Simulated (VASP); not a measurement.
Method: PBE GGA, VASP's PBE PAW potentials (set 64) (plane waves; VASP 6.6.1).

Input for VASP

**INCAR**
```
! general
SYSTEM  = Cs
PREC    = Normal
ENCUT   = 400
LREAL   = F   ! projection in real space or not
LASPH   = T   ! aspherical one-centre terms

! electronic loop
EDIFF   = 1E-5   ! SCF stop (eV)
NELM    = 100
NELMIN  = 4
ALGO    = Fast   ! Davidson, then RMM-DIIS
LMAXMIX = 4

! smearing
ISMEAR  = 1
SIGMA   = 0.1   ! width (eV)

! functional
GGA     = PE   ! PBE

! ions
IBRION  = 2
NSW     = 20   ! most ionic steps
ISIF    = 2   ! forces and stress, cell fixed
EDIFFG  = -0.03   ! ionic stop

! output
LWAVE   = F
LCHARG  = F
```

**KPOINTS**
```
Automatic mesh
0
Gamma
12 12 12
0 0 0
```

### POSCAR
```
Cs
1
   -3.0747876771     3.0747876771     3.0747876771
    3.0747876771    -3.0747876771     3.0747876771
    3.0747876771     3.0747876771    -3.0747876771
Cs
1
Direct
  0.0000000000   0.0000000000   0.0000000000
```

POTCAR, in this order: Cs_sv (PBE.64 set). Program: vasp_std.

The resulting files:

File OUTCAR:
```
 ion  position               nearest neighbor table
   1  0.000  0.000  0.000-
  LATTYP: Found a body centered cubic cell.
 ALAT       =     6.1495753542
 Subroutine PRICEL returns:
 Original cell was already a primitive cell.
 Subroutine GETGRP returns: Found 48 space group operations
The static configuration has the point symmetry O_h .
The dynamic configuration has the point symmetry O_h .
 Subroutine INISYM returns: Found 48 space group operations
 Subroutine IBZKPT returns following result:
 Found     72 irreducible k-points:

 Following reciprocal coordinates:
            Coordinates               Weight
  0.000000  0.000000  0.000000      1.000000
  0.083333  0.000000  0.000000     12.000000
  0.166667  0.000000  0.000000     12.000000
  0.250000  0.000000  0.000000     12.000000
  0.333333  0.000000  0.000000     12.000000
  0.416667  0.000000  0.000000     12.000000
  0.500000  0.000000  0.000000      6.000000
  0.083333  0.083333  0.000000     24.000000
  0.166667  0.083333  0.000000     48.000000
  0.250000  0.083333 -0.000000     48.000000
  0.333333  0.083333  0.000000     48.000000
  0.416667  0.083333  0.000000     48.000000
  0.166667  0.166667  0.000000     24.000000
  0.250000  0.166667  0.000000     48.000000
  0.333333  0.166667  0.000000     48.000000
  0.416667  0.166667  0.000000     24.000000
  0.250000  0.250000  0.000000     24.000000
  0.333333  0.250000  0.000000     48.000000
  0.333333  0.333333  0.000000      8.000000
  0.083333  0.083333  0.083333      8.000000
  0.166667  0.083333  0.083333     24.000000
  0.250000  0.083333  0.083333     24.000000
  0.333333  0.083333  0.083333     24.000000
  0.416667  0.083333  0.083333     12.000000
 -0.083333  0.083333  0.083333      6.000000
...
```

OSZICAR:
```
       N       E                     dE             d eps       ncg     rms          rms(c)
DAV:   1     0.492281888540E+02    0.49228E+02   -0.25784E+03  1152   0.637E+02
DAV:   2     0.335822680364E+01   -0.45870E+02   -0.45312E+02  1520   0.117E+02
DAV:   3    -0.791600906623E+00   -0.41498E+01   -0.41477E+01  1176   0.414E+01
DAV:   4    -0.846459404717E+00   -0.54858E-01   -0.54856E-01  2048   0.579E+00
DAV:   5    -0.846534558711E+00   -0.75154E-04   -0.75154E-04  1520   0.141E-01    0.132E-01
RMM:   6    -0.847072583027E+00   -0.53802E-03   -0.10715E-03  1152   0.203E-01    0.909E-02
RMM:   7    -0.848105521759E+00   -0.10329E-02   -0.43877E-03  1152   0.398E-01    0.369E-02
RMM:   8    -0.848163620685E+00   -0.58099E-04   -0.24577E-04  1197   0.115E-01    0.703E-03
RMM:   9    -0.848166679209E+00   -0.30585E-05   -0.58741E-05  1075   0.420E-02
   1 F= -.84816668E+00 E0= -.84761286E+00  d E =-.848167E+00
```

OUTCAR:
```
------------------------ aborting loop because EDIFF is reached ----------------------------------------
  FORCE on cell =-STRESS in cart. coord.  units (eV):
  Direction    XX          YY          ZZ          XY          YZ          ZX
  --------------------------------------------------------------------------------------
  Total        0.0054942      0.0054942      0.0054942      0.0000000      0.0000000     -0.0000000
  in kB        0.0757025      0.0757025      0.0757025      0.0000000      0.0000000     -0.0000000
  external PRESSURE =       0.0757025 kB  Pullay stress =       0.0000000 kB
  volume of cell :      116.28
      direct lattice vectors                 reciprocal lattice vectors
    -3.074787677  3.074787677  3.074787677     0.000000000  0.162612854  0.162612854
     3.074787677 -3.074787677  3.074787677     0.162612854  0.000000000  0.162612854
     3.074787677  3.074787677 -3.074787677     0.162612854  0.162612854  0.000000000
 POSITION                                       TOTAL-FORCE (eV/Angst)
 -----------------------------------------------------------------------------------
      0.00000      0.00000      0.00000        -0.000000     -0.000000      0.000000
 -----------------------------------------------------------------------------------
    total drift:                                0.000000     -0.000000     -0.000000
  FREE ENERGIE OF THE ION-ELECTRON SYSTEM (eV)
  ---------------------------------------------------
  free  energy   TOTEN  =        -0.8481666792 eV

  energy  without entropy=       -0.8465052238  energy(sigma->0) =       -0.84761286

 reached required accuracy - stopping structural energy minimisation
```
(Selected blocks of OUTCAR.)

### OUTCAR
```
 val. band max:        0.3891032199   @ k =   0.3333   0.0833   0.0833

 cond. band min:       0.4417628903   @ k =  -0.3333   0.4167   0.1667


 Fermi energy:         0.4278636935

 k-point     1 :       0.0000    0.0000    0.0000
  band No.  band energies     occupation
      1     -23.4390      2.00000
      2     -10.1843      2.00000
      3     -10.1843      2.00000
      4     -10.1843      2.00000
      5      -1.2412      2.00000
      6       2.9113      0.00000
      7       2.9113      0.00000
      8       2.9113      0.00000

 k-point     2 :       0.0833    0.0000    0.0000
  band No.  band energies     occupation
      1     -23.4385      2.00000
      2     -10.1935      2.00000
      3     -10.1873      2.00000
      4     -10.1843      2.00000
      5      -1.1650      2.00000
      6       2.8271      0.00000
      7       2.8410      0.00000
      8       2.9873      0.00000

 k-point     3 :       0.1667    0.0000    0.0000
  band No.  band energies     occupation
      1     -23.4374      2.00000
      2     -10.2183      2.00000
      3     -10.1954      2.00000
      4     -10.1844      2.00000
      5      -0.9440      2.00000
      6       2.5600      0.00000
      7       2.6299      0.00000
      8       3.2130      0.00000

 k-point     4 :       0.2500    0.0000    0.0000
  band No.  band energies     occupation
      1     -23.4358      2.00000
      2     -10.2516      2.00000
      3     -10.2064      2.00000
      4     -10.1844      2.00000
      5      -0.6007      2.00000
      6       2.1554     -0.00000
      7       2.4110     -0.00000
      8       3.6074      0.00000

 k-point     5 :       0.3333    0.0000    0.0000
  band No.  band energies     occupation
      1     -23.4342      2.00000
      2     -10.2842      2.00000
      3     -10.2174      2.00000
      4     -10.1844      2.00000
      5      -0.1776      2.00000
      6       1.7715     -0.00000
      7       2.2285     -0.00000
...
```

Unless said otherwise, spin-orbit coupling is left out, though it shifts the bands of the heavy elements here.

The compound is Cs in the bcc structure. It was relaxed first.
